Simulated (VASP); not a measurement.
A convergence study with VASP on HfC (space group no. 225 when undisturbed): a few settings are varied, all else stays as given below, so the limit is that of these other settings. One atom is moved off its site, so that forces are finite.

```yaml
crystal:
  lattice:
    - [0.00000, 2.33160, 2.33160]
    - [2.33160, 0.00000, 2.33160]
    - [2.33160, 2.33160, 0.00000]
  atoms:
    - { symbol: Hf, position: [0.01072, 0.01072, 0.98928] }
    - { symbol: C, position: [0.50000, 0.50000, 0.50000] }
```

Method: LDA (Ceperley-Alder, Perdew-Zunger), VASP's LDA PAW potentials (set 64) (plane waves; VASP). The last row used: 400 eV cut-off, 12×12×12 Γ-centred mesh, Fermi-Dirac smearing of 0.10 eV, potentials Hf_pv C.

| setting | E (eV/atom) | pressure (GPa) | largest force (eV/Å) | irreducible k-points |
|---|---|---|---|---|
| NBANDS = 7 | -11.4088 | -14.14 | 0.245 | 163 |
| NBANDS = 8 | -11.4161 | -14.05 | 0.338 | 163 |
| NBANDS = 9 | -11.4161 | -14.06 | 0.339 | 163 |
| NBANDS = 10 | -11.4161 | -14.05 | 0.338 | 163 |
| NBANDS = 11 | -11.4161 | -14.06 | 0.339 | 163 |
| NBANDS = 13 | -11.4161 | -14.06 | 0.339 | 163 |
| NBANDS = 17 | -11.4161 | -14.06 | 0.338 | 163 |
| NBANDS = 23 | -11.4161 | -14.03 | 0.338 | 163 |
| NBANDS = 39 | -11.4161 | -14.05 | 0.338 | 163 |

From 8 bands on, the pressure shows no trend, only scatter of a few hundredths of a GPa.

VASP warned of too few bands at NBANDS = 7; NBANDS = 8.

Left out are rungs that failed or repeat a setting and relaxations that didn't move; long series are thinned to 24 rows.

The structure is a typed HfC crystal (space group no. 225). The cell was not relaxed at this level, it is distorted from the ideal structure. The warning at 7 and 8 bands means that the highest band was still occupied there.
